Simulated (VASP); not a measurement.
All values below come from r2SCAN meta-GGA, VASP's PBE PAW potentials (set 64) (plane waves; VASP).

Input for VASP

### INCAR
```
SYSTEM = Mg3Sb2
PREC = Accurate; ENCUT = 400; LREAL = .FALSE.
LASPH = .TRUE.; NBANDS = 36
EDIFF = 1E-7; NELM = 100; ALGO = Normal
LMAXMIX = 4; LMIXTAU = .TRUE.
ISMEAR = 0; SIGMA = 0.01
METAGGA = R2SCAN
LWAVE = .FALSE.; LCHARG = .FALSE.; NEDOS = 1001
LOPTICS = .TRUE.; LPEAD = .TRUE.; CSHIFT = 0.1
```

File KPOINTS:
```
kpoints
0
G
 13 13 7
```

**POSCAR**
```
Mg3Sb2
1
    2.2838450970    -3.9557359042     0.0000000000
    2.2838450970     3.9557359042    -0.0000000000
    0.0000000000    -0.0000000000     7.2409554465
Mg Sb
3 2
Direct
  0.0000000000   0.0000000000   1.0000000000
  0.3333330000   0.6666670000   0.6336996144
  0.6666670000   0.3333330000   0.3663003856
  0.3333330000   0.6666670000   0.2283244740
  0.6666670000   0.3333330000   0.7716755260
```

POTCAR, in this order: Mg Sb (PBE.64 set). Program: vasp_std.

Question: Predict the energy per atom (σ→0).

Answer: 
energy per atom (σ→0): -13.252 eV/atom

File OSZICAR:
```
...
DAV:  18    -0.662595313346E+02   -0.25255E-05   -0.49811E-06  9620   0.104E-02    0.269E-03
DAV:  19    -0.662595321437E+02   -0.80904E-06   -0.81805E-07  9632   0.375E-03    0.182E-03
DAV:  20    -0.662595316219E+02    0.52179E-06   -0.65708E-08  9616   0.101E-03    0.970E-04
DAV:  21    -0.662595318514E+02   -0.22957E-06   -0.70900E-08  9076   0.118E-03    0.428E-04
DAV:  22    -0.662595316712E+02    0.18019E-06   -0.14884E-08  6256   0.520E-04    0.905E-05
DAV:  23    -0.662595317622E+02   -0.90916E-07   -0.21478E-09  5228   0.205E-04
   1 F= -.66259532E+02 E0= -.66259532E+02  d E =-.100671E-22
 imaginary and real dielectric function
```

The compound is Mg3Sb2 in the a-la2o3 structure. It was relaxed first.
